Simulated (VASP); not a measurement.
Level of theory: PBEsol GGA, VASP's PBE PAW potentials (set 64) (plane waves; VASP).

VASP input:

**INCAR**
```
# general
SYSTEM             =HgTe
PREC               =Accurate
ENCUT              =500   # plane-wave cut-off (eV)
LREAL              =.False.   # projection in real space or not
LASPH              =.True.   # aspherical one-centre terms

# electronic loop
EDIFF              =1E-6   # SCF stop (eV)
NELM               =100   # most electronic steps
ALGO               =Normal   # blocked Davidson
LMAXMIX            =6   # l cut-off of mixed one-centre charges

# smearing
ISMEAR             =1   # Methfessel-Paxton
SIGMA              =0.1   # width (eV)

# functional
GGA                =PS   # PBEsol

# ions
IBRION             =2   # conjugate gradients
NSW                =30
ISIF               =3   # ions, shape and volume
EDIFFG             =-0.01

# output
LWAVE              =.False.
LCHARG             =.False.

# other
LATTICE_CONSTRAINTS=.FALSE. .FALSE. .TRUE.
```

### POSCAR
```
HgTe
1.0
  6.3069740326   0.0000000000   0.0000000000
  0.0000000000   4.4719801883   0.0000000000
  0.0000000000   0.0000000000   4.7438817434
Hg Te
2 2
Cart
  0.0442029390   0.0000000000   0.0000000000
  3.1976899553   2.2359900941   2.3719408717
  1.5325405691   0.0000000000   2.3719408717
  4.6860275854   2.2359900941   0.0000000000
```

File KPOINTS:
```
Regular mesh
0
Gamma
 5 7 7
0 0 0
```

POTCAR, in this order: Hg Te (PBE.64 set). Program: vasp_std.

The run wrote:

OUTCAR:
```
 ion  position               nearest neighbor table
   1  0.007  0.000  0.000-   4 2.79   4 2.79   3 2.80   3 2.80
   2  0.507  0.500  0.500-   3 2.79   3 2.79   4 2.80   4 2.80
   3  0.243  0.000  0.500-   2 2.79   2 2.79   1 2.80   1 2.80
   4  0.743  0.500  0.000-   1 2.79   1 2.79   2 2.80   2 2.80
  LATTYP: Found a simple orthorhombic cell.
 ALAT       =     4.4719801883
 B/A-ratio  =     1.0608011538
 C/A-ratio  =     1.4103313895
 Subroutine PRICEL returns following result:
  LATTYP: Found a body centered orthorhombic cell.
 ALAT       =     4.4719801883
 B/A-ratio  =     1.0608011538
 C/A-ratio  =     1.4103313895
 Subroutine GETGRP returns: Found  4 space group operations
The static configuration has the point symmetry C_2v.
The dynamic configuration has the point symmetry C_2v.
 Subroutine INISYM returns: Found  4 space group operations
 Subroutine IBZKPT returns following result:
 Found     48 irreducible k-points:

 Following reciprocal coordinates:
            Coordinates               Weight
  0.000000  0.000000  0.000000      1.000000
  0.200000  0.000000  0.000000      2.000000
...
```

### OSZICAR
```
       N       E                     dE             d eps       ncg     rms          rms(c)
DAV:   1     0.235983273644E+03    0.23598E+03   -0.15695E+04  2112   0.138E+03
DAV:   2     0.372284929195E+01   -0.23226E+03   -0.22557E+03  2316   0.315E+02
DAV:   3    -0.899953722806E+01   -0.12722E+02   -0.12566E+02  2490   0.735E+01
DAV:   4    -0.917388296966E+01   -0.17435E+00   -0.17427E+00  2664   0.797E+00
DAV:   5    -0.917566065190E+01   -0.17777E-02   -0.17776E-02  2544   0.817E-01    0.114E+01
DAV:   6    -0.871599614464E+01    0.45966E+00   -0.12778E+00  2304   0.134E+01    0.874E+00
DAV:   7    -0.870384122999E+01    0.12155E-01   -0.42589E-01  2238   0.396E+00    0.295E+00
DAV:   8    -0.869681875752E+01    0.70225E-02   -0.54750E-02  2286   0.253E+00    0.971E-01
DAV:   9    -0.869678390259E+01    0.34855E-04   -0.46167E-03  2370   0.715E-01    0.309E-01
DAV:  10    -0.869667185995E+01    0.11204E-03   -0.60298E-04  2412   0.240E-01    0.520E-02
DAV:  11    -0.869668269996E+01   -0.10840E-04   -0.23096E-04  2270   0.131E-01    0.534E-02
DAV:  12    -0.869667759592E+01    0.51040E-05   -0.21092E-05  2400   0.466E-02    0.357E-02
DAV:  13    -0.869667636451E+01    0.12314E-05   -0.12843E-05  2358   0.229E-02    0.208E-02
DAV:  14    -0.869667670835E+01   -0.34383E-06   -0.12801E-06  1464   0.769E-03
   1 F= -.86966767E+01 E0= -.86966053E+01  d E =-.869668E+01
       N       E                     dE             d eps       ncg     rms          rms(c)
DAV:   1    -0.869682726962E+01   -0.15091E-03   -0.42382E-03  2190   0.560E-01    0.852E-02
DAV:   2    -0.869671414979E+01    0.11312E-03   -0.29649E-04  2292   0.202E-01    0.296E-02
DAV:   3    -0.869669583454E+01    0.18315E-04   -0.43039E-05  2316   0.489E-02    0.265E-02
DAV:   4    -0.869669055091E+01    0.52836E-05   -0.87954E-06  2268   0.229E-02    0.372E-03
DAV:   5    -0.869668990367E+01    0.64725E-06   -0.22370E-06  1164   0.162E-02
   2 F= -.86966899E+01 E0= -.86966185E+01  d E =-.131953E-04
```

**OUTCAR**
```
------------------------ aborting loop because EDIFF is reached ----------------------------------------
  FORCE on cell =-STRESS in cart. coord.  units (eV):
  Direction    XX          YY          ZZ          XY          YZ          ZX
  --------------------------------------------------------------------------------------
  Total        1.4067807      2.0858097      0.0038717      0.0000000      0.0000000      0.0000000
  in kB       16.8363404     24.9629548      0.0463364      0.0000000      0.0000000      0.0000000
  external PRESSURE =      13.9485439 kB  Pullay stress =       0.0000000 kB
  volume of cell :      133.87
      direct lattice vectors                 reciprocal lattice vectors
     6.306974033  0.000000000  0.000000000     0.158554640  0.000000000  0.000000000
     0.000000000  4.471980188  0.000000000     0.000000000  0.223614586  0.000000000
     0.000000000  0.000000000  4.746443992     0.000000000  0.000000000  0.210684041
 POSITION                                       TOTAL-FORCE (eV/Angst)
 -----------------------------------------------------------------------------------
      0.04426      0.00000      0.00000         0.003365     -0.000000      0.000000
      3.19775      2.23599      2.37322         0.003365      0.000000      0.000000
      1.53248      0.00000      2.37322        -0.003365     -0.000000     -0.000000
      4.68597      2.23599      4.74644        -0.003365     -0.000000     -0.000000
 -----------------------------------------------------------------------------------
    total drift:                                0.000116      0.000000     -0.000001
  FREE ENERGIE OF THE ION-ELECTRON SYSTEM (eV)
  ---------------------------------------------------
  free  energy   TOTEN  =        -8.6966899037 eV

  energy  without entropy=       -8.6964755654  energy(sigma->0) =       -8.69661846

 reached required accuracy - stopping structural energy minimisation
```
(Selected blocks of OUTCAR.)

CONTCAR:
```
HgTe
   1.00000000000000
     6.3069740326000003    0.0000000000000000    0.0000000000000000
     0.0000000000000000    4.4719801882999999    0.0000000000000000
     0.0000000000000000    0.0000000000000000    4.7464439916164212
  Hg              Te
     2     2
Direct
     0.0070181054739199    0.0000000000000000    0.0000000000000000
     0.5070181054739199    0.5000000000000000    0.5000000000000000
     0.2429818945260802    0.0000000000000000    0.5000000000000000
     0.7429818945260801    0.5000000000000000    1.0000000000000000
```

The compound is HgTe in the zinc blende structure. This cell is a film held at an in-plane strain of -3 % and -3 %. Symmetry was kept, so distortions that lower it aren't found.
